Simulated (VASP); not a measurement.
These are PBE GGA with D3 dispersion (Becke-Johnson damping), VASP's PBE PAW potentials (set 64) (plane waves; VASP) values and carry that method's errors.

VASP ran on this input.

File KPOINTS:
```
Automatic mesh
0
Gamma
1 1 1
0 0 0
```

### INCAR
```
! general
SYSTEM  = SiCl4
PREC    = Normal
ENCUT   = 450
LREAL   = Auto
LASPH   = T
SYMPREC = 1E-4

! electronic loop
EDIFF   = 1E-6
NELM    = 100
NELMIN  = 4
ALGO    = Normal

! smearing
ISMEAR  = 0
SIGMA   = 0.05

! functional
GGA     = PE
IVDW    = 12

! output
LWAVE   = F
LCHARG  = F
LORBIT  = 11
LVHAR   = T
```

POSCAR:
```
SiCl4
12.0
  1.0000000000   0.0000000000   0.0000000000
  0.0000000000   1.0416666667   0.0000000000
  0.0000000000   0.0000000000   1.0833333333
Si Cl
1 4
Cartesian
  0.5000000000   0.5208333333   0.5416666667
  0.5978464971   0.6186942372   0.6394929460
  0.4021535029   0.4229724295   0.6394929460
  0.5978464971   0.4229724295   0.4438403874
  0.4021535029   0.6186942372   0.4438403874
```

POTCAR, in this order: Si Cl (PBE.64 set). Program: vasp_gam. Read from the step before: WAVECAR.

The resulting files:

OSZICAR:
```
       N       E                     dE             d eps       ncg     rms          rms(c)
DAV:   1    -0.190211366597E+02   -0.19021E+02   -0.68765E-06    40   0.163E-02    0.871E-03
DAV:   2    -0.190211364305E+02    0.22927E-06   -0.83261E-07    28   0.698E-03    0.161E-03
DAV:   3    -0.190211364175E+02    0.12916E-07   -0.43102E-07    28   0.418E-03    0.798E-04
DAV:   4    -0.190211364204E+02   -0.28990E-08   -0.10852E-07    32   0.255E-03
   1 F= -.19256782E+02 E0= -.19256782E+02  d E =-.130973E-11
```

**OUTCAR**
```
------------------------ aborting loop because EDIFF is reached ----------------------------------------
 Edisp (eV)   -0.23565
  FORCE on cell =-STRESS in cart. coord.  units (eV):
  Direction    XX          YY          ZZ          XY          YZ          ZX
  --------------------------------------------------------------------------------------
  Total      -0.07565    -0.09699    -0.08562     0.00000     0.00000     0.00000
  in kB      -0.06216    -0.07969    -0.07035     0.00000     0.00000     0.00000
  external pressure =       -0.07 kB  Pullay stress =        0.00 kB
  volume of cell :     1950.00
      direct lattice vectors                 reciprocal lattice vectors
    12.000000000  0.000000000  0.000000000     0.083333333  0.000000000  0.000000000
     0.000000000 12.500000000  0.000000000     0.000000000  0.080000000  0.000000000
     0.000000000  0.000000000 13.000000000     0.000000000  0.000000000  0.076923077
 POSITION                                       TOTAL-FORCE (eV/Angst)
 -----------------------------------------------------------------------------------
      6.00000      6.25000      6.50000         0.000000      0.000000      0.000000
      7.17416      7.42433      7.67392        -0.002044     -0.000405     -0.004233
      4.82584      5.07567      7.67392         0.002044      0.000405     -0.004233
      7.17416      5.07567      5.32608        -0.002044      0.000405      0.004233
      4.82584      7.42433      5.32608         0.002044     -0.000405      0.004233
 -----------------------------------------------------------------------------------
    total drift:                               -0.000000      0.000000     -0.000000
  FREE ENERGIE OF THE ION-ELECTRON SYSTEM (eV)
  ---------------------------------------------------
  free  energy   TOTEN  =       -19.2567815904 eV

  energy  without entropy=      -19.2567815904  energy(sigma->0) =      -19.25678159

 total charge

# of ion       s       p       d       tot
------------------------------------------
    1        0.673   0.846   0.000   1.519
    2        1.605   3.544   0.000   5.149
    3        1.605   3.544   0.000   5.149
    4        1.605   3.544   0.000   5.149
    5        1.605   3.544   0.000   5.149
--------------------------------------------------
tot          7.091  15.022   0.000  22.113
```
(Selected blocks of OUTCAR.)

The cell is a molecule in a box.
